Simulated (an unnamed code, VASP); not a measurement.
# Ti2NO2: VASP beside the unnamed code

Aim: how closely do two programs agree when they are given the same cell, functional and k mesh? The cell is taken from a series of runs on this material, whose earlier steps may have relaxed, scaled, displaced or heated it; both programs get it as it stands.

Program: the unnamed code. Level of theory: plane waves, with VASP 6.6.1 beside it; PBEsol. Results are calculated unless marked as measured.

## Step 1: Set-up

The cell holds 5 atoms: 1 N, 2 Ti and 2 O. Its edges and angles: a = 3.040 Å, b = 3.040 Å, c = 20.000 Å, α = 90.0°, β = 90.0°, γ = 120.0°. Vacuum lies along c.

Structure file:

```
N Ti O
1.0
     3.04000    0.00000    0.00000
    -1.52000    2.63272    0.00000
     0.00000    0.00000   20.00000
N Ti O
1 2 2
Direct
  0.00000 0.00000 0.50000
  0.33333 0.66667 0.56000
  0.66667 0.33333 0.44000
  0.66667 0.33333 0.61000
  0.33333 0.66667 0.39000
```

## Step 2: unnamed code: single point, PBEsol, pair 1

The unnamed code runs on its default PAW (the set named soft_2) files.

With cell and atoms fixed, the geometry can't cause a difference; cores, projectors, grids and the points listed under the comparison can.

input.yaml

```yaml
crystal:
  lattice:
    - [3.04, 0.0, 0.0]
    - [-1.52, 2.63272, 0.0]
    - [0.0, 0.0, 20.0]
  atoms:
    - { symbol: "N", position: [0.0, 0.0, 0.5] }
    - { symbol: Ti, position: [0.333333, 0.666667, 0.56] }
    - { symbol: Ti, position: [0.666667, 0.333333, 0.44] }
    - { symbol: O, position: [0.666667, 0.333333, 0.61] }
    - { symbol: O, position: [0.333333, 0.666667, 0.39] }
  periodic: [true, true, false]
kpoints:
  mp_grid: { grid: [6, 6, 1] }
hamiltonian:
  xc: pbesol
scf:
  occupations: { method: gaussian, width: 0.1 }
output:
  forces: true
  stress: true
  eigenvalues: true
```

Command:

```
$ dft run input.yaml --threads 8 --pin off --max-ram 14336MiB --backend cpu --events-out ev --progress --plain --runs-dir out
```

Numbers of over 12 decimals in the logs are rounded to 6 here.

Output:

```text
Warning: crystal.periodic: the lattice vector that does not repeat stood 0.000° off the slab's normal, 20.000 Å along it as the deck builds it. The run solves the slab on a vector along the normal, 32.600 Å long, with every atom where it was (on the deck's vector they left 15.60 Å outside them, and the widest stretch free of ions among them is 1.20 Å). A fractional position that the run reports is one of the run's ce [...]
Warning: the atoms were moved onto the symmetric positions of the space group found under crystal.symmetry.tolerance 1.0e-5 (fractional; no operation is sought that the atoms, as they stand in a round, miss by more than twice it, and no atom is moved by as much as it), and the run uses the moved positions. Before a round's move an operation carried an atom to 3.04e-6 Å from where it should land, the largest such dist [...]
crystal.periodic: the lattice vector that does not repeat stood 0.000° off the slab's normal, 20.000 Å along it as the deck builds it. The run solves the slab on a vector along the normal, 32.600 Å long, with every atom where it was (on the deck's vector they left 15.60 Å outside them, and the widest stretch free of ions among them is 1.20 Å). A fractional position that the run reports is one of the run's cell, which [...]
Engine: dft, aarch64-unknown-linux-gnu
Pseudopotentials: kind: paw
Pseudopotential: N, paw, valence charge 5, recommended cutoff 420 eV (normal), N.paw
Pseudopotential: Ti, paw, valence charge 12, recommended cutoff 420 eV (normal), Ti.paw
Pseudopotential: O, paw, valence charge 6, recommended cutoff 420 eV (normal), O.paw
Functional definition: PBEsol
  exchange = pbesol_x
  correlation = pbesol_c
Crystal: 5 atoms, lattice volume = 260.913 Å³
Basis set: ecut = 420 eV, 5065 PW (Γ), exchange–correlation on 48×48×450 points (8 copies of the dense FFT grid, shifted against one another)
Bands: 26, of which v1, the nominal top of the filled ones, is band 21 counted from 1 (20 counted from 0)
Symmetry: 12 space group operations
Space group: P-3m1 (ITA 164), of the structure as read, at distance tolerance 6.4e-5 Å
k-points: 7 of 36
Non-local potential: N, projectors of the file, l = 0: 2, l = 1: 2, l = 2: 1
Non-local potential: Ti, projectors of the file, l = 0: 3, l = 1: 2, l = 2: 3, l = 3: 1
Non-local potential: O, projectors of the file, l = 0: 2, l = 1: 2, l = 2: 1
PAW form: soft (Blöchl's): semilocal exchange-correlation on the pseudo side does not see the compensation charge
PAW frozen core: N, regenerated for the run's functional, and the local potential with it (the file was generated under x = pbe(κ = 0.804, μ = 0.219515), c = pbe(β = 0.066725))
PAW frozen core: Ti, regenerated for the run's functional, and the local potential with it (the file was generated under x = pbe(κ = 0.804, μ = 0.219515), c = pbe(β = 0.066725))
PAW frozen core: O, regenerated for the run's functional, and the local potential with it (the file was generated under x = pbe(κ = 0.804, μ = 0.219515), c = pbe(β = 0.066725))
PAW one-centre angular grid: N, 110 points (default); XC on 64 Gauss nodes
PAW one-centre angular grid: Ti, 590 points (default); XC on 64 Gauss nodes
PAW one-centre angular grid: O, 110 points (default); XC on 64 Gauss nodes
Initial density: superposition of atomic densities (neutral atoms: chi_scale 0, normalization atom), corrected by the library's trained network
Initial wavefunctions: pseudopotential atomic-orbital guess
Functional: x = pbesol(κ = 0.804, μ = 0.123457), c = pbesol(β = 0.046)
SCF iter   1: F=—  HF=-6455.221231 eV  |F-HF|=—  |Δ(HF+E_count)|=         —  Δρ=7.51e-3  dr2=1.60e-1  ethr=1.77e-3  ⟨swp⟩=9.7  Hψ=1182  notcnv=0
preconditioner: auto → LDOS  [insulator: Δε(μ)=0.151 eV  Ē_g=8.798 eV  σ=0.100 eV  W_gap=0.71  n_scr=20 (ndim 8)  ℏωp=11.5 eV  f_vac=0.779  D(μ)=4.24/eV (n_scr^D=16)  ε∞_Penn≈2.7  β→1.0]
SCF iter   2: F=—  HF=-6455.196894 eV  |F-HF|=—  |Δ(HF+E_count)|=   2.43e-2  Δρ=4.85e-3  dr2=4.25e-2  ethr=3.90e-4  ⟨swp⟩=3.1  Hψ=445  notcnv=0  defer=6
SCF iter   3: F=—  HF=-6455.188047 eV  |F-HF|=—  |Δ(HF+E_count)|=   8.85e-3  Δρ=6.67e-4  dr2=1.31e-3  ethr=1.04e-4  ⟨swp⟩=3.3  Hψ=378  notcnv=0  defer=6
SCF iter   4: F=—  HF=-6455.188242 eV  |F-HF|=—  |Δ(HF+E_count)|=   1.95e-4  Δρ=1.86e-4  dr2=4.54e-5  ethr=3.19e-6  ⟨swp⟩=3.4  Hψ=357  notcnv=0  defer=6
SCF iter   5: F=—  HF=-6455.188235 eV  |F-HF|=—  |Δ(HF+E_count)|=   6.93e-6  Δρ=4.71e-5  dr2=5.60e-6  ethr=1.11e-7  ⟨swp⟩=3.6  Hψ=423  notcnv=0  defer=6
SCF iter   6: F=—  HF=-6455.188239 eV  |F-HF|=—  |Δ(HF+E_count)|=   3.84e-6  Δρ=1.60e-5  dr2=6.54e-7  ethr=1.36e-8  ⟨swp⟩=3.1  Hψ=375  notcnv=0  defer=6
SCF iter   7: F=-6455.188240 eV  HF=-6455.188239 eV  |F-HF|=3.52e-7  |Δ(HF+E_count)|=   7.18e-7  Δρ=4.23e-6  dr2=7.38e-8  ethr=2.44e-10  ⟨swp⟩=16.3  Hψ=1261  notcnv=0
SCF 1 converged in 7 iterations: F = -6455.188240 eV  dr2 = 7.38e-8
  greatest PAW one-centre occupation: 0.999 electrons in one spin orbital (limit 2), on the Ti atom at site 2 (counted from 0), in its partial waves of l = 0
SCF converged after 7 iterations
Free energy (F): -6455.188240 eV
Harris-Foulkes:  -6455.188239 eV  (|F-HF|=3.52e-7)
Internal energy: -6455.165403 eV  (E = F + TS)
E sigma→0 (E₀):  -6455.176821 eV
Entropy (-TS):   -0.022837 eV (-4.567 meV/atom)
Fermi energy:    -6.340993 eV
--- Per-component energies (eV) ---
  E_band       = -1086.387063
  E_kinetic    = 1021.491099
  E_local      = -122912.829949  (includes V_loc(G=0)·N_el)
  E_nonlocal   = 153.296524
  E_hartree    = 60792.241314
  E_xc         = -400.248758
  E_vxc        = -508.145989  (∫ρ·V_xc dr)
  E_paw        = -2467.531535  (= ΣΔE_a)
  E_vpaw       = -424.642822  (= ΣTr[D̂ρ^β])
  E_aug_tail   = 0.005075  (compensation charges beyond the density's cutoff)
  E_ewald      = 57358.033384
  E_core_change = 0.377443  (= ΣΔE_core)
  E_smearing   = -0.022837  (= −TS)
  E_closure    = -0.000000  (closes the sum)
  Σ components = -6455.188240   (vs F -6455.188240, Δ=0.00e0)
--- Forces (eV/Å), atoms counted from 1 ---
  atom   1  N      0.00000000     0.00000000     0.00000000
  atom   2  Ti     0.00000000    -0.00000000     1.97507505
  atom   3  Ti     0.00000000     0.00000000    -1.97507505
  atom   4  O     -0.00000000    -0.00000000    -1.39199272
  atom   5  O     -0.00000000     0.00000000     1.39199272
  max |Σ_I F_I| component: 2.22e-16 eV/Å
--- 2D stress c σ (N/m, compression-positive) ---
      -10.829357      -0.000000       0.000000
        0.000000     -10.829357       0.000000
        0.000000       0.000000       0.000000
  P = ½ c Tr σ = -10.8294 N/m
--- Band table (eV; the first three rows and the last of 7) ---
  k-point 0: bands = [... 17 lower, -8.7363, -8.5357, -8.5357, -6.4040, -6.4040, -5.5902, -5.1545, -5.1545, ... 1 higher]
  k-point 1: bands = [... 17 lower, -9.9657, -9.2048, -8.4958, -6.4109, -5.7375, -5.4158, -4.9490, -4.7566, ... 1 higher]
  k-point 2: bands = [... 17 lower, -9.8371, -9.6623, -9.2007, -6.7114, -5.1742, -4.9011, -4.6820, -4.3787, ... 1 higher]
  k-point 6: bands = [... 17 lower, -10.2573, -9.7579, -9.7579, -5.5940, -5.4090, -5.4090, -4.2975, -4.2975, ... 1 higher]
```

The job ended after 0.77 s (8 threads of Arm Neoverse V2, shared host).

## Step 3: VASP: single point, PBEsol, pair 1

The same cell, functional, mesh and smearing now go to VASP, with its own data sets.

Lines of VASP's logs that name or quote its potential files are left out.

INCAR

```
SYSTEM = Ti2NO2
PREC = Accurate
ENCUT = 520
EDIFF = 1E-06
NELM = 120
ISMEAR = 0
SIGMA = 0.1
LREAL = .FALSE.
ALGO = Normal
GGA = PS
NBANDS = 26
LASPH = .TRUE.
LORBIT = 11
LWAVE = .FALSE.
LCHARG = .FALSE.
ISIF = 2
LDIPOL = .TRUE.
IDIPOL = 3
DIPOL = 0.5 0.5 0.5
LVHAR = .TRUE.
GGA_COMPAT = .FALSE.
NELMDL = -8
KPAR = 2
```

POSCAR

```
Ti2NO2
1.0
    3.0400000000      0.0000000000      0.0000000000
   -1.5200000000      2.6327200000      0.0000000000
    0.0000000000      0.0000000000     20.0000000000
N Ti O
1 2 2
Direct
    0.0000000000      0.0000000000      0.5000000000
    0.3333333333      0.6666666667      0.5600000000
    0.6666666667      0.3333333333      0.4400000000
    0.6666666667      0.3333333333      0.6100000000
    0.3333333333      0.6666666667      0.3900000000
```

KPOINTS

```
Automatic mesh
0
Gamma
6 6 1
0 0 0
```

The projector-augmented-wave data sets are N, Ti_sv and O (PBE family, release 64).

Command:

```
$ mpirun -np 2 vasp_std
```

Output:

```text
[banner, memory and clock lines left out]
running    2 mpi-ranks, on    1 nodes
 distrk:  each k-point on    1 cores,    2 groups
 distr:  one band on    1 cores,    1 groups

 POSCAR found type information on POSCAR N TiO
 POSCAR found :  3 types and       5 ions
|                                                                             |
|               ----> ADVICE to this user running VASP <----                  |
|                                                                             |
|     You enforced a specific xc type in the INCAR file but a different       |
|     [... a line on the potential file left out ...]
|     I HOPE YOU KNOW WHAT YOU ARE DOING!                                     |
|                                                                             |

 LDA part: xc-table for (Slater+PW92), standard interpolation
 POSCAR, INCAR and KPOINTS ok, starting setup
 FFT: planning ... GRIDC
 FFT: planning ... GRID_SOFT
 FFT: planning ... GRID
 WAVECAR not read
 entering main loop
       N       E                     dE             d eps       ncg     rms          rms(c)
DAV:   1     0.515561067997E+03    0.51556E+03   -0.21356E+04   404   0.149E+03
DAV:   2     0.187975649892E+02   -0.49676E+03   -0.48735E+03   450   0.452E+02
DAV:   3    -0.545346057892E+02   -0.73332E+02   -0.72383E+02   548   0.172E+02
DAV:   4    -0.602866515678E+02   -0.57520E+01   -0.57477E+01   616   0.441E+01
DAV:   5    -0.607057710426E+02   -0.41912E+00   -0.41910E+00   528   0.790E+00
DAV:   6    -0.607182018027E+02   -0.12431E-01   -0.12431E-01   592   0.177E+00
DAV:   7    -0.607188241868E+02   -0.62238E-03   -0.62238E-03   544   0.267E-01
DAV:   8    -0.607188318966E+02   -0.77098E-05   -0.77096E-05   576   0.420E-02    0.271E+01
DAV:   9    -0.494249345661E+02    0.11294E+02   -0.10703E+02   462   0.862E+01    0.128E+01
DAV:  10    -0.484316670131E+02    0.99327E+00   -0.28702E+01   466   0.368E+01    0.771E+00
DAV:  11    -0.480653592777E+02    0.36631E+00   -0.48205E+00   494   0.179E+01    0.301E+00
DAV:  12    -0.480105980050E+02    0.54761E-01   -0.52368E-01   538   0.526E+00    0.114E+00
DAV:  13    -0.480112274085E+02   -0.62940E-03   -0.23491E-01   486   0.374E+00    0.706E-01
DAV:  14    -0.480039189596E+02    0.73084E-02   -0.33689E-02   506   0.130E+00    0.265E-01
[...]
DAV:  20    -0.480035656940E+02   -0.40548E-04   -0.27312E-05   392   0.301E-02    0.760E-03
DAV:  21    -0.480036225163E+02   -0.56822E-04   -0.44014E-06   316   0.129E-02    0.435E-03
DAV:  22    -0.480036708652E+02   -0.48349E-04   -0.81448E-06   386   0.175E-02    0.376E-03
DAV:  23    -0.480036946151E+02   -0.23750E-04   -0.39562E-06   350   0.131E-02    0.200E-03
DAV:  24    -0.480037176259E+02   -0.23011E-04   -0.17609E-06   290   0.684E-03    0.715E-04
DAV:  25    -0.480037228598E+02   -0.52340E-05   -0.23330E-07   196   0.264E-03    0.520E-04
DAV:  26    -0.480037254678E+02   -0.26079E-05   -0.13721E-07   184   0.194E-03    0.275E-04
DAV:  27    -0.480037257470E+02   -0.27925E-06   -0.29626E-08   182   0.101E-03
   1 F= -.48003726E+02 E0= -.47992438E+02  d E =-.225757E-01
```

Parts of OUTCAR (step 3):

```text
ion  position               nearest neighbor table
   1  0.000  0.000  0.500-   2 2.13   3 2.13   3 2.13   2 2.13   3 2.13   2 2.13
   2  0.333  0.667  0.560-   4 2.02   4 2.02   4 2.02   1 2.13   1 2.13   1 2.13
   3  0.667  0.333  0.440-   5 2.02   5 2.02   5 2.02   1 2.13   1 2.13   1 2.13
   4  0.667  0.333  0.610-   2 2.02   2 2.02   2 2.02
   5  0.333  0.667  0.390-   3 2.02   3 2.02   3 2.02

  LATTYP: Found a hexagonal cell.
 ALAT       =     3.0400000000
 C/A-ratio  =     6.5789473684

 Subroutine GETGRP returns: Found 12 space group operations
 (whereof 12 operations were pure point group operations)

The static configuration has the point symmetry D_3d.

 Found      7 irreducible k-points:

   k-points           NKPTS =      7   k-points in BZ     NKDIM =      7   number of bands    NBANDS=     26

   dimension x,y,z NGX =    24 NGY =   24 NGZ =  150
   dimension x,y,z NGXF=    48 NGYF=   48 NGZF=  300

   ENCUT  =  520.0 eV  38.22 Ry    6.18 a.u.   5.65  5.65 37.19*2*pi/ulx,y,z

   NELECT =      41.0000    total number of electrons

 k-points in reciprocal lattice and weights: Automatic mesh
   0.00000000  0.00000000  0.00000000       0.028
   0.16666667  0.00000000  0.00000000       0.167
   0.33333333 -0.00000000  0.00000000       0.167
   0.50000000 -0.00000000  0.00000000       0.083
   0.16666667  0.16666667  0.00000000       0.167
   0.33333333  0.16666667  0.00000000       0.333
   0.33333333  0.33333333  0.00000000       0.056

 dipolmoment           0.000000      0.000000      0.000000 electrons x Angstroem

 average (electrostatic) potential at core
       1 -71.2111       2 -83.6627       3 -83.6627       4 -77.3414       5 -77.3414

 E-fermi :  -1.7939

 k-point     1 :       0.0000    0.0000    0.0000
  band No.  band energies     occupation
    ...
     18      -4.1781      2.00000
     19      -3.9769      2.00000
     20      -3.9769      2.00000
     21      -1.8607      1.65494
     22      -1.8607      1.65493
     23      -1.0443      0.00000
     24      -0.6148      0.00000
     25      -0.6148      0.00000
     26       0.4797      0.00000

 k-point     2 :       0.1667    0.0000    0.0000
  band No.  band energies     occupation
    ...
     17      -5.6477      2.00000
     18      -5.4081      2.00000
     19      -4.6473      2.00000
     20      -3.9349      2.00000
     21      -1.8640      1.67840
     22      -1.1934      0.00000
     23      -0.8726      0.00000
     24      -0.4100      0.00000
     25      -0.2153      0.00000
     26       0.3663      0.00000

 k-point     3 :       0.3333   -0.0000    0.0000
  band No.  band energies     occupation
    ...
     17      -5.8703      2.00000
     18      -5.2710      2.00000
     19      -5.1048      2.00000
     20      -4.6391      2.00000
     21      -2.1603      2.00000
     22      -0.6329      0.00000
     23      -0.3589      0.00000
     24      -0.1391      0.00000
     25       0.1600      0.00000
     26       0.3042      0.00000

  Total       -5.1960760     -5.1960870     -1.2830350     -0.0000000      0.0000000      0.0000000
  in kB      -52.0089189    -52.0090285    -12.8422411     -0.0000000      0.0000000      0.0000000
  external PRESSURE =     -38.9533962 kB  Pullay stress =       0.0000000 kB

  energy-cutoff  :      520.00
  volume of cell :      160.07
      direct lattice vectors                 reciprocal lattice vectors
     3.040000000  0.000000000  0.000000000     0.328947368  0.189917652  0.000000000
    -1.520000000  2.632720000  0.000000000     0.000000000  0.379835303  0.000000000
     0.000000000  0.000000000 20.000000000     0.000000000  0.000000000  0.050000000

 POSITION                                       TOTAL-FORCE (eV/Angst)
 -----------------------------------------------------------------------------------
      0.00000      0.00000     10.00000        -0.000000      0.000000      0.000000
     -0.00000      1.75515     11.20000        -0.000000     -0.000000      1.963099
      1.52000      0.87757      8.80000        -0.000000      0.000000     -1.963099
      1.52000      0.87757     12.20000        -0.000000      0.000000     -1.347123
     -0.00000      1.75515      7.80000         0.000000     -0.000000      1.347123
 -----------------------------------------------------------------------------------
    total drift:                               -0.000000      0.000000      0.000000

  FREE ENERGIE OF THE ION-ELECTRON SYSTEM (eV)
  ---------------------------------------------------
  free  energy   TOTEN  =       -48.0037257470 eV

  energy  without entropy=      -47.9811500917  energy(sigma->0) =      -47.99243792

 vacuum level on the upper side and lower side of the slab         4.573         4.573

 total charge
# of ion       s       p       d       tot
------------------------------------------
    1        1.246   2.492   0.000   3.738
    2        2.196   6.240   1.846  10.282
    3        2.196   6.240   1.846  10.282
    4        1.572   3.395   0.000   4.967
    5        1.572   3.395   0.000   4.967
--------------------------------------------------
tot          8.781  21.764   3.692  34.236

[... 3 further parts left out ...]
```

This run has no spin polarisation, so a moment on Ti, if there is one, isn't seen. Its electron count is odd, so without a moment it is a metal by construction.

## Step 4: Side by side

Known differences besides the potentials themselves: the unnamed code cuts the interaction across the vacuum, VASP repeats the sheet with a dipole correction (LDIPOL); the cutoff is 420 eV in the unnamed code and 520 eV in VASP; the unnamed code makes its cores anew for this functional, VASP keeps those of its PBE data sets. Total energies have different zeros and are not compared.

Forces (eV/Å; atoms numbered as in POSCAR):

| atom | unnamed code x, y, z | VASP x, y, z |
| --- | --- | --- |
| N1 | 0.000, 0.000, 0.000 | 0.000, 0.000, 0.000 |
| Ti2 | 0.000, 0.000, 1.975 | 0.000, 0.000, 1.963 |
| Ti3 | 0.000, 0.000, -1.975 | 0.000, 0.000, -1.963 |
| O4 | 0.000, 0.000, -1.392 | 0.000, 0.000, -1.347 |
| O5 | 0.000, 0.000, 1.392 | 0.000, 0.000, 1.347 |

The forces differ by 17 meV/Å r.m.s., which is 2.0 % of the r.m.s. force of 0.869 eV/Å (both taken over all components). Where the cell holds vacuum, a pressure given here is an average over it and none of the material.

(Part 1 of 2 ends here.)

[Lines on the potential files, build, host, timing and source positions are cut from VASP's logs without a mark.]

[Logs are printed without paths, hosts, clocks, repeated set-up lines and the standing remarks that a program may print on its own settings, such as how far it seeks lower states.]

[Hosts, paths, dates, database ids (printed as entryN), source tags and the programs' standing remarks are cut or masked in the printed files.]

[VASP runs that did not converge can be left out without a line of their own.]
